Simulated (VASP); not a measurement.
VASP input:

File POSCAR:
```
V
1
   -1.5453000000     1.5453000000     1.5453000000
    1.5453000000    -1.5453000000     1.5453000000
    1.5453000000     1.5453000000    -1.5453000000
V
1
Direct
  0.0161780884   0.0388274122   0.0550055006
```

**KPOINTS**
```
Automatic mesh
0
Gamma
12 12 12
0 0 0
```

**INCAR**
```
SYSTEM = V
PREC = Accurate
ENCUT = 400
EDIFF = 1E-6
NELM = 100
ALGO = Normal
LREAL = .FALSE.
LASPH = .TRUE.
ISMEAR = 1
SIGMA = 0.1
GGA = PE
LMAXMIX = 4
LWAVE = .FALSE.
LCHARG = .FALSE.
ISIF = 3
IBRION = 2
NSW = 40
EDIFFG = -0.01
POTIM = 5.0
```

POTCAR, in this order: V_sv (PBE.64 set). Program: vasp_std.

The run wrote:

standard output:
```
 POSCAR found type information on POSCAR V
 POSCAR found :  1 types and       1 ions
 Reading from existing POTCAR
 Reading from existing POTCAR
 LDA part: xc-table for (Slater+PW92), standard interpolation
 POSCAR, INCAR and KPOINTS ok, starting setup
 WAVECAR not read
 entering main loop
       N       E                     dE             d eps       ncg     rms          rms(c)
DAV:   1     0.631535392467E+02    0.63154E+02   -0.65018E+03  1440   0.115E+03
DAV:   2    -0.933790953452E+01   -0.72491E+02   -0.70775E+02  1476   0.322E+02
DAV:   3    -0.104813900521E+02   -0.11435E+01   -0.11329E+01  1524   0.460E+01
DAV:   4    -0.104896504168E+02   -0.82604E-02   -0.82494E-02  1482   0.389E+00
DAV:   5    -0.104897214493E+02   -0.71032E-04   -0.71032E-04  1512   0.380E-01    0.162E+01
DAV:   6    -0.895305145904E+01    0.15367E+01   -0.69179E+00  1448   0.377E+01    0.139E+00
DAV:   7    -0.893386754438E+01    0.19184E-01   -0.38413E-02  1450   0.328E+00    0.807E-01
DAV:   8    -0.892451282154E+01    0.93547E-02   -0.69888E-03  1462   0.134E+00    0.545E-02
DAV:   9    -0.892456748101E+01   -0.54659E-04   -0.66633E-05  1442   0.127E-01    0.265E-02
DAV:  10    -0.892456863013E+01   -0.11491E-05   -0.53966E-06  1452   0.257E-02    0.140E-03
DAV:  11    -0.892456863372E+01   -0.35893E-08   -0.12779E-07   720   0.481E-03
   1 F= -.89245686E+01 E0= -.89246802E+01  d E =-.892457E+01
 curvature:   0.00 expect dE= 0.000E+00 dE for cont linesearch  0.000E+00
 trial: gam= 0.00000 g(F)=  0.115E-43 g(S)=  0.288E+01 ort = 0.000E+00 (trialstep = 0.100E+01)
 search vector abs. value=  0.288E+01
 bond charge predicted

 -----------------------------------------------------------------------------
|                                                                             |
|     EEEEEEE  RRRRRR   RRRRRR   OOOOOOO  RRRRRR      ###     ###     ###     |
|     E        R     R  R     R  O     O  R     R     ###     ###     ###     |
|     E        R     R  R     R  O     O  R     R     ###     ###     ###     |
|     EEEEE    RRRRRR   RRRRRR   O     O  RRRRRR       #       #       #      |
|     E        R   R    R   R    O     O  R   R                               |
|     E        R    R   R    R   O     O  R    R      ###     ###     ###     |
|     EEEEEEE  R     R  R     R  OOOOOOO  R     R     ###     ###     ###     |
|                                                                             |
|     Orbital orthonormalization failed in the inversion of matrix            |
|     LAPACK: Routine ZPOTRF failed! kpoint: 1 spin: 1                        |
|                                                                             |
|     Possible solutions for this issue are:                                  |
|     - Please check whether the atoms are too close to each other.           |
|     - Decreasing POTIM might help during relaxations or MDs.                |
|     - Deleting CHGCAR or WAVECAR if incompatible with the structure.        |
|     - Try calculating without symmetrizing (ISYM = 0 or ISYM = -1).         |
|                                                                             |
|       ---->  I REFUSE TO CONTINUE WITH THIS SICK JOB ... BYE!!! <----       |
|                                                                             |
 -----------------------------------------------------------------------------
```

Question: From input and log, find the fault in this run and mend it.

Answer: The cause: POTIM is too large for the ionic optimiser. VASP stops with an error: Orbital orthonormalization failed in the inversion of matrix LAPACK: Routine ZPOTRF failed! kpoint: 1 spin: 1 Possible solutions for this issue are: - Please check whether the atoms are too close to each other. - Decreasing POTIM might help during relaxations or MDs. - Deleting CHGCAR or WAVECAR if incompatible with the structure. - Try calculating without symmetrizing (ISYM = 0 or ISYM = -1). ----> I REFUSE TO CONTINUE WITH THIS SICK JOB ... BYE!!! <---- To mend it, remove POTIM.

The mended run (PBE GGA, plane waves, VASP's PBE PAW potentials (set 64)) converges, and its OSZICAR ends with
```
   4 F= -.89949806E+01 E0= -.89941496E+01  d E =-.704120E-01
```

The compound is V in the bcc structure. The starting cell was not relaxed at this level; the mended run relaxes it, from 14.76 to 13.39 Å^3, with the plane-wave basis of the starting cell. The run is not spin-polarised, so no magnetic state was tried.
